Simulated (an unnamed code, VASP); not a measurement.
# Cross-check of Al31P31O (V_Al-O_P) between VASP and the unnamed code, part 2 of 2

One calculation is typed for both programs; each brings its own data sets. How far apart do they land? The cell is taken from a series of runs on this material, whose earlier steps may have relaxed, scaled, displaced or heated it; both programs get it as it stands.

VASP 6.6.1 and the unnamed code.

So far: The structure; the unnamed code: single point, HSE06.

## Step 3: VASP: single point, HSE06

Level of this step: HSE06, spin-polarised from a ferromagnetic start; plane waves and PAW (Al, P, O) (VASP).

The same cell, functional, mesh and smearing now go to VASP, with its own data sets.

Lines of VASP's logs that name or quote its potential files are left out.

The run reads the wave functions of an earlier VASP run, which isn't shown here.

Contents of INCAR:

```
SYSTEM = Al31P31O
PREC = Accurate
ENCUT = 520
EDIFF = 1E-06
NELM = 100
ISMEAR = -1
SIGMA = 0.01
LREAL = Auto
ALGO = Normal
LHFCALC = .TRUE.
AEXX = 0.25
GGA = PE
HFSCREEN = 0.208
LASPH = .TRUE.
NELECT = 255
NBANDS = 171
ISPIN = 2
MAGMOM = 0 0 -0 -0 0 -0 -0 -0 0 -0 -0 -0 0 -0 -0 -0 0 0 0 0 0 -0 -0 0 0 -0 0 -0 -0 -0 -0 -0 -0 0 0 0 -0 0 0 0 -0 0 0.02 0.02 0.38 0.02 0 0 0 0 -0 0.02 0.01 0 0.02 -0 0.01 0 0 0 0 0 0
PRECFOCK = Fast
LORBIT = 11
LWAVE = .FALSE.
LCHARG = .FALSE.
ISIF = 2
NUPDOWN = 1
```

Contents of POSCAR:

```
Al31P31O
1.0
   10.9400000000      0.0000000000      0.0000000000
    0.0000000000      0.0000000000    -10.9400000000
    0.0000000000     10.9400000000      0.0000000000
Al P O
31 31 1
Direct
    0.0008038950      0.9995543567      0.9996207610
    0.9956269272      0.2516026303      0.2516005759
    0.2493232160      0.9990181873      0.2481811242
    0.2493204734      0.2480555419      0.9991248899
    0.0006736386      0.0025094894      0.4993791635
    0.0038614694      0.2507259623      0.7458523149
    0.2534176532      0.0030592289      0.7438789337
    0.2646191398      0.2596760515      0.4737042839
    0.0006370321      0.4993687992      0.0025656464
    0.0038745380      0.7457476016      0.2508234036
    0.2646304999      0.4736818222      0.2597165866
    0.2533826695      0.7438744049      0.0031200640
    0.9998879258      0.4999996187      0.5001377584
    0.0008858724      0.7473637296      0.7473740635
    0.2524528788      0.4902353039      0.7524745044
    0.2524870333      0.7523336497      0.4902873456
    0.5023090880      0.0025724142      0.0026129099
    0.4774862631      0.2620111194      0.2621695603
    0.7469318577      0.0038630374      0.2520643040
    0.7469132546      0.2520618812      0.0039222749
    0.5012263481      0.0020879420      0.5002241017
    0.5105361545      0.2526849235      0.7465503903
    0.7538496636      0.0031971182      0.7508273163
    0.7386982170      0.2619625087      0.5096304050
    0.5012237953      0.5000839015      0.0021445726
    0.5105239842      0.7465348236      0.2526537393
    0.7386396965      0.5094761218      0.2621169329
    0.7538748386      0.7506944024      0.0032581126
    0.5143579924      0.7579573577      0.7580827546
    0.7454230429      0.4916549895      0.7445632322
    0.7454418315      0.7446096441      0.4917199328
    0.1262901556      0.1271412543      0.3723178545
    0.1263336698      0.3723011149      0.1271438786
    0.3737531820      0.1268034887      0.1269167971
    0.1262335508      0.1235834407      0.8721238770
    0.1354331086      0.3731574407      0.6139472772
    0.3768698876      0.1334459763      0.6174906962
    0.3788573292      0.3705470659      0.8768251729
    0.1354316370      0.6137805890      0.3732754190
    0.1262056760      0.8720726365      0.1236668808
    0.3768673576      0.6174121747      0.1334679959
    0.3788725455      0.8767247618      0.3706277770
    0.1273127378      0.6225392758      0.8738284376
    0.1273548139      0.8737473753      0.6225290353
    0.3656467576      0.6448009054      0.6449248708
    0.3756844709      0.8768914103      0.8769395179
    0.6179988061      0.1347584493      0.3762314375
    0.6179600730      0.3761247870      0.1349263967
    0.8743163185      0.1251663709      0.1251823708
    0.8707603598      0.3771548298      0.3772736071
    0.6259069538      0.1244541584      0.8771736171
    0.6087076576      0.3874345793      0.6212917528
    0.8750369138      0.1289562314      0.6227337418
    0.8773603345      0.3746653887      0.8756963950
    0.6087130778      0.6213928604      0.3874590475
    0.6259436209      0.8771085808      0.1244326913
    0.8750339899      0.6226384375      0.1291366338
    0.8773367859      0.8756675590      0.3746965259
    0.6309370078      0.6234053231      0.8785652502
    0.6309121837      0.8784947069      0.6235534648
    0.8739248683      0.6240054894      0.6240270780
    0.8779554384      0.8740285814      0.8741278913
    0.3457981535      0.3437141953      0.3438678124
```

Contents of KPOINTS:

```
Automatic mesh
0
Gamma
1 1 1
0 0 0
```

PAW data sets: Al, P and O (PBE family, release 64).

Run with:

```
export OMP_NUM_THREADS=3
mpirun -np 1 vasp_gam
```

Numbers of over 12 decimals in the logs are rounded to 6 here.

The program printed:

```text
[banner, memory and clock lines left out]
running    1 mpi-ranks, on    1 nodes
[...]
Offloading initialized ...    1 GPUs detected
[...]
LDA part: xc-table for (Slater+PW92), standard interpolation
 found WAVECAR, reading the header
 POSCAR, INCAR and KPOINTS ok, starting setup
[...]
reading WAVECAR
 the WAVECAR file was read successfully
 initial charge from wavefunction
 entering main loop
       N       E                     dE             d eps       ncg     rms          rms(c)
DAV:   1    -0.371621429793E+03   -0.37162E+03   -0.15331E+01   856   0.701E+00    0.447E+01
DAV:   2    -0.371760980964E+03   -0.13955E+00   -0.61642E-01   792   0.173E+00    0.314E+01
DAV:   3    -0.371742423488E+03    0.18557E-01   -0.33095E-02   858   0.421E-01    0.201E+01
DAV:   4    -0.371736134395E+03    0.62891E-02   -0.17474E-02   746   0.240E-01    0.120E+01
[...]
DAV:  10    -0.371732292188E+03    0.87627E-05   -0.54782E-06   770   0.548E-03    0.431E-01
DAV:  11    -0.371732290401E+03    0.17874E-05   -0.37336E-06   634   0.432E-03    0.242E-01
DAV:  12    -0.371732290677E+03   -0.27560E-06   -0.87791E-07   472   0.225E-03
   1 F= -.37173229E+03 E0= -.37173229E+03  d E =-.433547E-11  mag=     1.0000
```

OUTCAR, selected parts (step 3):

```text
  FREE ENERGIE OF THE ION-ELECTRON SYSTEM (eV)
  ---------------------------------------------------
  free  energy   TOTEN  =      -371.7322906766 eV

  energy  without entropy=     -371.7322906766  energy(sigma->0) =     -371.73229068

 magnetization (x)
# of ion       s       p       d       tot
------------------------------------------
    1       -0.000  -0.000   0.000  -0.000
    2       -0.000   0.000   0.000   0.000
    3       -0.000  -0.000   0.000  -0.000
    4       -0.000  -0.000   0.000  -0.000
    5        0.000   0.003   0.000   0.003
    6       -0.000  -0.000   0.000  -0.000
    7       -0.000  -0.000   0.000  -0.000
    8        0.000  -0.000   0.000  -0.000
    9        0.000   0.003   0.000   0.003
   10       -0.000  -0.000   0.000  -0.000
   11        0.000  -0.000   0.000  -0.000
   12       -0.000  -0.000   0.000  -0.000
   13       -0.000   0.000   0.000   0.000
[...]
--------------------------------------------------
tot          0.026   0.426   0.000   0.452

[... 1 further part left out ...]
```

The run ends at a pressure of -0.21 GPa, with forces up to 0.67 eV/Å.

## Step 4: Comparison

Known differences besides the potentials themselves: exact exchange at q = 0 is treated differently, which shows on coarse meshes; VASP keeps PBE cores, the unnamed code makes them for the functional; the cutoff is 420 eV in the unnamed code and 520 eV in VASP (PREC = Accurate, projectors in real space); VASP takes a coarser grid for exact exchange (PRECFOCK = Fast); site moments are counted in spheres of each program's own size. Total energies have different zeros and are not compared.

Compared:

```
                             quantity  unnamed  VASP  difference
total moment, fixed by the input (μB)    1.00  1.00        0.00
                   moment on P45 (μB)    0.38  0.35       +0.04
```

Forces on 10 of the 63 atoms, those with the largest forces and the largest differences (eV/Å; atoms numbered as in POSCAR):

```
atom         unnamed x, y, z            VASP x, y, z
 Al8   -0.030, 0.038, -0.056   -0.047, 0.056, -0.039
Al11   -0.027, 0.060, -0.030   -0.045, 0.044, -0.048
Al15   0.171, -0.240, -0.603   0.170, -0.238, -0.597
Al16     0.172, 0.604, 0.241     0.170, 0.599, 0.239
Al18   -0.057, -0.032, 0.032   -0.043, -0.050, 0.049
Al22    -0.351, 0.047, 0.032    -0.343, 0.046, 0.029
Al26  -0.350, -0.031, -0.047  -0.343, -0.028, -0.046
Al29   -0.531, -0.244, 0.243   -0.528, -0.242, 0.240
 P52   0.264, -0.154, -0.015   0.275, -0.145, -0.004
 P55     0.265, 0.017, 0.159     0.276, 0.006, 0.150
```

The forces differ by 5.0 meV/Å r.m.s., which is 4.3 % of the r.m.s. force of 0.116 eV/Å (both taken over all components). VASP's last cycles still show a density residual of 2e-02, so its state may not be settled. The cell carries a charge of -1 e against a uniform background, so its pressure also hangs on how the neutralising background is counted, and in a defect's cell a gap may be the spacing between its levels.

## Step 5: What came out

| Property | Result |
| --- | --- |
| r.m.s. force difference (single point, HSE06) | 5.0 meV/Å |

What this shows: The r.m.s. force difference is 5.0 meV/Å (single point, HSE06), within the 12 meV/Å picked in this series as the mark of a large difference. How closely two codes agree says nothing of how well the functional describes the real material.

[Lines on the potential files, build, host, timing and source positions are cut from VASP's logs without a mark.]

[Logs are printed without paths, hosts, clocks, repeated set-up lines and the standing remarks that a program may print on its own settings, such as how far it seeks lower states.]

[Hosts, paths, dates, database ids (printed as entryN), source tags and the programs' standing remarks are cut or masked in the printed files.]

[VASP runs that did not converge can be left out without a line of their own.]
